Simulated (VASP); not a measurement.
Ge (diamond) is relaxed at rising pressure, each step from the one before. Symmetry mostly holds the structure type, and other phases were not tried. The mesh follows the cell, and a change of mesh leaves a small step in the series.

Consider the following.

Ge is taken in the cubic space group Fd-3m, origin choice 1 (No. 227), the diamond structure, Pearson symbol cF8. Lattice parameters: a = b = c = 5.760 Å, α = β = γ = 90.00°. Ge on 8b has 4 Ge at 2.494 Å (tetrahedral). (Neighbours: up to the widest gap in distance over summed covalent radii, below 1.35, at either atom.)
(The calculation used a cell of 2 atoms; values per cell refer to that cell.)

All values below come from PBE GGA, VASP's PBE PAW potentials (set 64) (plane waves; VASP). Numerical set-up: 500 eV cut-off, Γ-centred meshes as listed, first-order Methfessel-Paxton smearing of 0.10 eV at 0 GPa and Gaussian smearing of 0.05 eV at all higher pressures, potentials Ge_d.

| P (GPa) | V (Å³/atom) | H − H(0) (eV/atom) | space group | k-mesh |
|---|---|---|---|---|
| 0 | 23.89 | 0.000 | Fd-3m | 11×11×11 |
| 5 | 22.19 | 0.723 | Fd-3m | 8×8×8 |
| 10 | 21.06 | 1.397 | Fd-3m | 8×8×8 |
| 20 | 19.40 | 2.656 | Fd-3m | 9×9×9 |
| 30 | … | … | Fd-3m | 9×9×9 |
| 45 | … | … | Fd-3m | 9×9×9 |

Complete the blanks.

- 45, V (Å³/atom): 16.97
- 45, H − H(0) (eV/atom): 5.477
- 30, V (Å³/atom): 18.25
- 30, H − H(0) (eV/atom): 3.830

Pressures at which the relaxation failed are left out.

The compound is Ge in the diamond structure.
